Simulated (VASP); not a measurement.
# CaIn2Au: interstitial O from one void to a neighbouring one, part 2 of 4

How hard is this move in CaIn2Au: interstitial O from one void to a neighbouring one? Both ends are relaxed first, then a band of images between them. The start is a cell from a database of measured crystal structures.

VASP 6.6.1, plane waves and PAW; the level of theory is named at each step.

So far. Step 2 (Relax the host): The run ended after 9 ionic steps, 0.016 eV below its first step, once forces and stress met EDIFFG = -0.02.

### 3. Relax the start

This step: PBEsol; plane waves and PAW (Au, In, Ca_pv, O) (VASP 6.6.1).

System of this step: Ca4In8Au4O. The cell holds 17 atoms: 4 Au, 8 In, 4 Ca and 1 O. Cell: a = 5.844 Å, b = 11.687 Å, c = 7.659 Å, α = 90.0°, β = 90.0°, γ = 134.8°. It derives from CaIn2Au. Nearest the centre at fractional (0.000, 0.500, 0.500): O17 at 0.80 Å, Ca16 at 2.06 Å, Ca13 at 2.08 Å, In11 at 2.68 Å, In8 at 2.71 Å, In7 at 2.72 Å, In12 at 2.74 Å, Au3 at 3.00 Å.

A path needs two true minima; the start is relaxed with symmetry off.

File INCAR:

```
SYSTEM = Ca4In8Au4O
PREC = Normal
ENCUT = 400
EDIFF = 1E-05
NELM = 120
ISMEAR = 1
SIGMA = 0.15
LREAL = Auto
ALGO = Fast
GGA = PS
NBANDS = 70
LASPH = .TRUE.
LORBIT = 11
LWAVE = .FALSE.
LCHARG = .FALSE.
KPAR = 3
IBRION = 2
NSW = 60
ISIF = 2
EDIFFG = -0.05
POTIM = 0.4
MAXMIX = 40
ISYM = 0
```

File POSCAR:

```
Ca4In8Au4O
1.0
    2.2469605198     -5.3942296866      0.0000000000
    4.4939210396     10.7884593732      0.0000000000
    0.0000000000      0.0000000000      7.6586215528
Au In Ca O
4 8 4 1
Direct
    0.7856598121      0.1087081013      0.2508629153
    0.7781669244      0.6051168932      0.2511656786
    0.2108880698      0.3921662781      0.7509520575
    0.2156113864      0.8935033307      0.7514277060
    0.6323986736      0.1805231064      0.9484907435
    0.6379657236      0.6836822773      0.9489860351
    0.3616227191      0.3157087909      0.4497710300
    0.3610002406      0.8182733210      0.4523787633
    0.3560617814      0.3099031987      0.0497938267
    0.3623507788      0.8169456706      0.0508177551
    0.6468610725      0.1859948130      0.5492641415
    0.6432666096      0.6874579614      0.5519817804
    0.0739107801      0.4607570470      0.2504373235
    0.0759035553      0.9625333849      0.2482157973
    0.9282876970      0.0355355242      0.7497433743
    0.9272158848      0.5368170006      0.7486778517
    0.0843237087      0.4743694845      0.5425045415
```

File KPOINTS:

```
Automatic mesh
0
Gamma
4 2 3
0 0 0
```

The projector-augmented-wave data sets are Au, In, Ca_pv and O (PBE family, release 64).

Run with:

```
mpirun -np 3 vasp_std
```

Log:

```text
[banner, memory and clock lines left out]
running    3 mpi-ranks, on    1 nodes
 distrk:  each k-point on    1 cores,    3 groups
 distr:  one band on    1 cores,    1 groups

 POSCAR found type information on POSCAR AuInCaO
 POSCAR found :  4 types and      17 ions
 [... a notice as in an earlier step ...]

 LDA part: xc-table for (Slater+PW92), standard interpolation
|                                                                             |
|           W    W    AA    RRRRR   N    N  II  N    N   GGGG   !!!           |
|           W    W   A  A   R    R  NN   N  II  NN   N  G    G  !!!           |
|           W    W  A    A  R    R  N N  N  II  N N  N  G       !!!           |
|           W WW W  AAAAAA  RRRRR   N  N N  II  N  N N  G  GGG   !            |
|           WW  WW  A    A  R   R   N   NN  II  N   NN  G    G                |
|           W    W  A    A  R    R  N    N  II  N    N   GGGG   !!!           |
|                                                                             |
|     Your reciprocal lattice and k-lattice belong to different lattice       |
|     classes:                                                                |
|                                                                             |
|        The reciprocal lattice is simple monoclinic,                         |
|        whereas your k-lattice is base centered orthorhombic.                |
|                                                                             |
|     Results are often still useful ...                                      |
|                                                                             |

 POSCAR, INCAR and KPOINTS ok, starting setup
 FFT: planning ... GRIDC
 FFT: planning ... GRID_SOFT
 FFT: planning ... GRID
 WAVECAR not read
 entering main loop
       N       E                     dE             d eps       ncg     rms          rms(c)
DAV:   1     0.119195011081E+04    0.11920E+04   -0.29670E+04  2368   0.159E+03
DAV:   2     0.256650932224E+03   -0.93530E+03   -0.88580E+03  2000   0.511E+02
DAV:   3    -0.289146182515E+02   -0.28557E+03   -0.26570E+03  2632   0.186E+02
DAV:   4    -0.700576173050E+02   -0.41143E+02   -0.40064E+02  3208   0.780E+01
DAV:   5    -0.715057203698E+02   -0.14481E+01   -0.14258E+01  3120   0.162E+01    0.202E+01
RMM:   6    -0.653688069156E+02    0.61369E+01   -0.45094E+01  2896   0.205E+01    0.124E+01
RMM:   7    -0.646435581531E+02    0.72525E+00   -0.30335E+00  2742   0.714E+00    0.696E+00
RMM:   8    -0.644388661488E+02    0.20469E+00   -0.14386E+00  3087   0.412E+00    0.198E+00
RMM:   9    -0.644109884729E+02    0.27878E-01   -0.30420E-01  3022   0.174E+00    0.805E-01
RMM:  10    -0.644073192137E+02    0.36693E-02   -0.69052E-02  3220   0.836E-01    0.596E-01
RMM:  11    -0.644077003123E+02   -0.38110E-03   -0.15389E-02  2896   0.439E-01    0.223E-01
RMM:  12    -0.644073930049E+02    0.30731E-03   -0.66767E-03  3178   0.255E-01    0.542E-02
WARNING in EDDRMM: call to ZHEGV failed, returncode =   6  3     22
RMM:  13    -0.644074909567E+02   -0.97952E-04   -0.18729E-03  3110   0.128E-01    0.489E-02
WARNING in EDDRMM: call to ZHEGV failed, returncode =   8  4     25
RMM:  14    -0.644075006674E+02   -0.97107E-05   -0.42506E-04  3038   0.665E-02    0.121E-02
RMM:  15    -0.644075083659E+02   -0.76985E-05   -0.15724E-04  2675   0.387E-02    0.688E-03
WARNING in EDDRMM: call to ZHEGV failed, returncode =   6  3     47
RMM:  16    -0.644075102276E+02   -0.18618E-05   -0.46446E-05  2003   0.253E-02
   1 F= -.64407510E+02 E0= -.64408645E+02  d E =-.644075E+02
 curvature:   0.00 expect dE= 0.000E+00 dE for cont linesearch  0.000E+00
 trial: gam= 0.00000 g(F)=  0.226E+00 g(S)=  0.000E+00 ort = 0.000E+00 (trialstep = 0.100E+01)
 search vector abs. value=  0.226E+00
 bond charge predicted
       N       E                     dE             d eps       ncg     rms          rms(c)
DAV:   1    -0.644444536500E+02   -0.36945E-01   -0.42306E+01  2464   0.213E+01    0.150E+00
RMM:   2    -0.645625385720E+02   -0.11808E+00   -0.12202E+00  2979   0.530E+00    0.792E-01
RMM:   3    -0.645787150160E+02   -0.16176E-01   -0.25283E-01  3215   0.213E+00    0.539E-01
RMM:   4    -0.645773456807E+02    0.13693E-02   -0.45128E-02  3187   0.830E-01    0.289E-01
RMM:   5    -0.645769889312E+02    0.35675E-03   -0.84426E-03  3142   0.381E-01    0.557E-02
RMM:   6    -0.645771152819E+02   -0.12635E-03   -0.16807E-03  3035   0.153E-01    0.374E-02
RMM:   7    -0.645771384060E+02   -0.23124E-04   -0.36411E-04  3003   0.705E-02    0.202E-02
RMM:   8    -0.645771435995E+02   -0.51934E-05   -0.92863E-05  2398   0.342E-02
   2 F= -.64577144E+02 E0= -.64579438E+02  d E =-.169633E+00
[... from here on, the cycles between the ionic steps are left out ...]
   3 F= -.64653796E+02 E0= -.64657336E+02  d E =-.246285E+00
   4 F= -.64684516E+02 E0= -.64688391E+02  d E =-.307208E-01
[...]
WARNING in EDDRMM: call to ZHEGV failed, returncode =   6  3     47
   5 F= -.64705437E+02 E0= -.64709702E+02  d E =-.516418E-01
   6 F= -.64720084E+02 E0= -.64724609E+02  d E =-.146471E-01
[...]
WARNING in EDDRMM: call to ZHEGV failed, returncode =   6  3     20
[...]
WARNING in EDDRMM: call to ZHEGV failed, returncode =   6  3     24
   7 F= -.64725573E+02 E0= -.64730261E+02  d E =-.201356E-01
   8 F= -.64734596E+02 E0= -.64739279E+02  d E =-.902293E-02
[...]
WARNING in EDDRMM: call to ZHEGV failed, returncode =   8  4     49
   9 F= -.64737134E+02 E0= -.64741759E+02  d E =-.115613E-01
[...]
WARNING in EDDRMM: call to ZHEGV failed, returncode =   6  3     37
  10 F= -.64742358E+02 E0= -.64746754E+02  d E =-.522335E-02
  11 F= -.64744728E+02 E0= -.64748910E+02  d E =-.759352E-02
  12 F= -.64745451E+02 E0= -.64749140E+02  d E =-.831677E-02
[...]
WARNING in EDDRMM: call to ZHEGV failed, returncode =   8  4     33
  13 F= -.64745741E+02 E0= -.64749661E+02  d E =-.860652E-02
  14 F= -.64749547E+02 E0= -.64753143E+02  d E =-.380630E-02
  15 F= -.64749696E+02 E0= -.64753236E+02  d E =-.395573E-02
  16 F= -.64752638E+02 E0= -.64755984E+02  d E =-.294186E-02
[...]
WARNING in EDDRMM: call to ZHEGV failed, returncode =   6  3     23
[...]
WARNING in EDDRMM: call to ZHEGV failed, returncode =   6  3     35
WARNING in EDDRMM: call to ZHEGV failed, returncode =   6  3     29
  17 F= -.64752785E+02 E0= -.64756063E+02  d E =-.308894E-02
 curvature:  -5.37 expect dE=-0.443E-02 dE for cont linesearch -0.139E-04
 trial: gam= 0.53111 g(F)=  0.826E-03 g(S)=  0.000E+00 ort = 0.100E-03 (trialstep = 0.332E+01)
 search vector abs. value=  0.203E-02
 bond charge predicted
       N       E                     dE             d eps       ncg     rms          rms(c)
DAV:   1    -0.647416826485E+02    0.11103E-01   -0.23823E+00  2428   0.706E+00    0.299E-01
RMM:   2    -0.647535614597E+02   -0.11879E-01   -0.12465E-01  3006   0.159E+00    0.237E-01
RMM:   3    -0.647546271878E+02   -0.10657E-02   -0.20051E-02  3062   0.670E-01    0.105E-01
RMM:   4    -0.647549496920E+02   -0.32250E-03   -0.47973E-03  3243   0.266E-01    0.644E-02
RMM:   5    -0.647549812621E+02   -0.31570E-04   -0.70567E-04  3113   0.104E-01    0.606E-02
RMM:   6    -0.647549670369E+02    0.14225E-04   -0.19192E-04  2879   0.661E-02    0.395E-02
RMM:   7    -0.647549631618E+02    0.38751E-05   -0.83868E-05  2284   0.371E-02
  18 F= -.64754963E+02 E0= -.64758184E+02  d E =-.217773E-02
 trial-energy change:   -0.002178  1 .order   -0.001974   -0.002914   -0.001034
 step:   4.3047(harm=  5.1397)  dis= 0.02033  next Energy=   -64.755123 (dE=-0.234E-02)
 reached required accuracy - stopping structural energy minimisation
```

Run time: 19 min. Hardware: 3 MPI ranks of Intel Xeon Platinum 8259CL at 2.50GHz (Skylake/Cascade Lake), shared host; peak memory 1.2 GiB.

Parts of OUTCAR (step 3):

```text
 Found     14 irreducible k-points:

   k-points           NKPTS =     14   k-points in BZ     NKDIM =     14   number of bands    NBANDS=     70

   dimension x,y,z NGX =    30 NGY =   60 NGZ =   40
   dimension x,y,z NGXF=    60 NGYF=  120 NGZF=   80

   ENCUT  =  400.0 eV  29.40 Ry    5.42 a.u.   9.53 19.06 12.49*2*pi/ulx,y,z

   NELECT =     106.0000    total number of electrons

 E-fermi :   5.9229

 k-point     1 :       0.0000    0.0000    0.0000
  band No.  band energies     occupation
    ...
     50       5.0469      2.00000
     51       5.2090      2.00000
     52       5.4463      2.00007
     53       5.6331      2.01976
     54       5.9254      0.97188
     55       6.5006     -0.00000
     56       6.7240     -0.00000
     57       6.9420     -0.00000
     58       7.1214     -0.00000
     59       7.2545     -0.00000
    ...

 k-point     2 :       0.2500    0.0000    0.0000
  band No.  band energies     occupation
    ...
     49       4.5632      2.00000
     50       4.8223      2.00000
     51       5.1267      2.00000
     52       5.3806      2.00000
     53       5.8168      1.92508
     54       6.1255     -0.06683
     55       6.2494     -0.00869
     56       7.0288     -0.00000
     57       7.1723     -0.00000
     58       7.5211     -0.00000
    ...

  Total        2.0288223      1.3875490      2.7340967     -0.2287006     -2.0985529     -0.2908038
  in kB        8.7542532      5.9871954     11.7974724     -0.9868301     -9.0551371     -1.2548018
  external PRESSURE =       8.8463070 kB  Pullay stress =       0.0000000 kB

  energy-cutoff  :      400.00
  volume of cell :      371.31
      direct lattice vectors                 reciprocal lattice vectors
     2.246960520 -5.394229687  0.000000000     0.222522824 -0.092691641  0.000000000
     4.493921040 10.788459373  0.000000000     0.111261412  0.046345820  0.000000000
     0.000000000  0.000000000  7.658621553     0.000000000  0.000000000  0.130571800

 POSITION                                       TOTAL-FORCE (eV/Angst)
 -----------------------------------------------------------------------------------
      2.25476     -3.05727      1.87066        -0.005669      0.001248      0.010612
      4.50022      2.35737      1.93175        -0.006340     -0.001838     -0.015834
      2.25595      2.90357      5.90180         0.011299      0.031275      0.005505
      4.47621      8.43670      5.75266        -0.007309     -0.000384     -0.012700
      2.23055     -1.48262      7.22802         0.005604      0.001574      0.007654
      4.51110      3.92799      7.25945         0.011382      0.001058     -0.018697
      2.18815      1.47767      3.49068         0.021542     -0.011969      0.004755
      4.57825      6.86382      3.44322        -0.023997     -0.012234     -0.009550
      2.26513      1.35348      0.51295        -0.002664      0.005073     -0.004246
      4.47348      6.84137      0.42389        -0.010318      0.006142     -0.008542
      2.29690     -1.43789      4.18389         0.004691     -0.012852      0.024187
      4.43177      3.93421      4.19966        -0.003559     -0.017058      0.001421
      2.26007      4.61312      1.85297        -0.004991     -0.004810      0.024690
      4.49547      9.99496      1.94235         0.003166     -0.013465      0.025788
      2.22271     -4.64367      5.76360         0.007279      0.009497     -0.024136
      4.51260      0.74107      5.72754        -0.005607      0.005781      0.006900
      2.25997      4.93931      3.96144         0.005491      0.012963     -0.017807
 -----------------------------------------------------------------------------------
    total drift:                               -0.024149      0.011994      0.003210

  FREE ENERGIE OF THE ION-ELECTRON SYSTEM (eV)
  ---------------------------------------------------
  free  energy   TOTEN  =       -64.7549631618 eV

  energy  without entropy=      -64.7646256461  energy(sigma->0) =      -64.75818399

 total charge
# of ion       s       p       d       tot
------------------------------------------
    1        0.679   0.444   8.635   9.758
    2        0.680   0.423   8.642   9.745
    3        0.685   0.390   8.668   9.743
    4        0.684   0.408   8.650   9.743
    5        1.259   1.389   0.151   2.800
    6        1.259   1.391   0.144   2.794
    7        1.266   1.332   0.146   2.744
    8        1.268   1.336   0.144   2.748
    9        1.257   1.403   0.157   2.818
   10        1.256   1.374   0.148   2.779
   11        1.232   1.288   0.174   2.694
   12        1.230   1.301   0.186   2.717
   13        0.245   6.212   0.639   7.096
   14        0.217   6.164   0.476   6.857
   15        0.216   6.160   0.478   6.855
   16        0.241   6.204   0.627   7.072
   17        1.609   3.381   0.000   4.990
--------------------------------------------------
tot         15.284  40.600  38.068  93.951

[... 1 part as in an earlier step ...]

[... 7 further parts left out ...]
```

CONTCAR:

```
Ca4In8Au4O
   1.00000000000000
     2.2469605198000000   -5.3942296866000001    0.0000000000000000
     4.4939210396000000   10.7884593732000003    0.0000000000000000
     0.0000000000000000    0.0000000000000000    7.6586215527999997
  Au              In              Ca              O
     4     8     4     1
Direct
     0.7851182114050775    0.1091760540387376    0.2442549708529989
     0.7828940828502799    0.6099556739626529    0.2522322914345871
     0.2328631767721417    0.3855685496778929    0.7706089242637082
     0.2140468190207108    0.8890349932143581    0.7511346679175780
     0.6337751764560692    0.1794612156951685    0.9437760377403039
     0.6397311428954323    0.6839575980254203    0.9478798544832853
     0.3499461517416423    0.3119405367321613    0.4557842900726601
     0.3825457693547640    0.8274916324419754    0.4495878312671363
     0.3785872837561983    0.3147502149310131    0.0669771333419310
     0.3613146484605179    0.8147951903075898    0.0553478654281899
     0.6443937764975582    0.1889165434790308    0.5462981029939181
     0.6215028666319018    0.6754195511717813    0.5483573370628890
     0.0753198911258293    0.4652574889029341    0.2419452776750951
     0.0738962489434990    0.9633969889388138    0.2536162795142647
     0.9250317282611168    0.0320867314227959    0.7525634297814111
     0.9354648671564285    0.5364230107227959    0.7478547433746608
     0.0450635764708245    0.4803642101348816    0.5172522840953813
```

The steps of the relaxation:

```tsv
step	energy less that of the first step (eV)	largest force (eV/Å)
1	0.0000	1.7206
2	-0.1696	0.8238
3	-0.2463	0.5953
4	-0.2770	0.3682
5	-0.2979	0.3074
6	-0.3126	0.1273
7	-0.3181	0.2037
8	-0.3271	0.0957
9	-0.3296	0.1549
10	-0.3348	0.0932
11	-0.3372	0.0744
12	-0.3379	0.1602
13	-0.3382	0.1108
14	-0.3420	0.0785
15	-0.3422	0.1043
16	-0.3451	0.0523
17	-0.3453	0.0660
18	-0.3475	0.0337
```

The atoms that moved most (Å):

```tsv
atom	dx	dy	dz	length
O17	-0.061	0.276	-0.193	0.343
Au3	0.020	-0.190	0.151	0.243
In9	0.072	-0.069	0.132	0.165
In12	-0.103	-0.012	-0.028	0.107
In8	0.090	-0.017	-0.021	0.094
Ca13	0.023	0.041	-0.065	0.080
In7	-0.043	0.022	0.046	0.067
Ca16	0.017	-0.049	-0.006	0.052
```

The relaxed structure:

```xyz
17
Lattice="2.2470 -5.3942 0.0000 4.4939 10.7885 0.0000 0.0000 0.0000 7.6586" Properties=species:S:1:pos:R:3 pbc="T T T"
Au    2.2548   -3.0573    1.8707
Au    4.5002    2.3574    1.9318
Au    2.2559    2.9036    5.9018
Au    4.4762    8.4367    5.7527
In    2.2306   -1.4826    7.2280
In    4.5111    3.9280    7.2595
In    2.1882    1.4777    3.4907
In    4.5782    6.8638    3.4432
In    2.2651    1.3535    0.5130
In    4.4735    6.8414    0.4239
In    2.2969   -1.4379    4.1839
In    4.4318    3.9342    4.1997
Ca    2.2601    4.6131    1.8530
Ca    4.4955    9.9950    1.9424
Ca    2.2227   -4.6437    5.7636
Ca    4.5126    0.7411    5.7275
O     2.2600    4.9393    3.9614
```

This step gave:

```yaml
electronic_cycles: 137
electrons: 106
free_energy_toten: -64.7550 eV
energy_at_zero_smearing: -64.7582 eV
fermi_energy: 5.923 eV
```

The run ended after 18 ionic steps, 0.347 eV below its first step, once the forces on the free atoms met EDIFFG = -0.05.

(Part 2 of 4 ends here.)

[Lines on the potential files, build, host, timing and source positions are cut from VASP's logs without a mark.]

[Logs are printed without paths, hosts, clocks, repeated set-up lines and the standing remarks that a program may print on its own settings, such as how far it seeks lower states.]

[Hosts, paths, dates, database ids (printed as entryN), source tags and the programs' standing remarks are cut or masked in the printed files.]

[Runs that stopped without an error message from VASP are left out.]
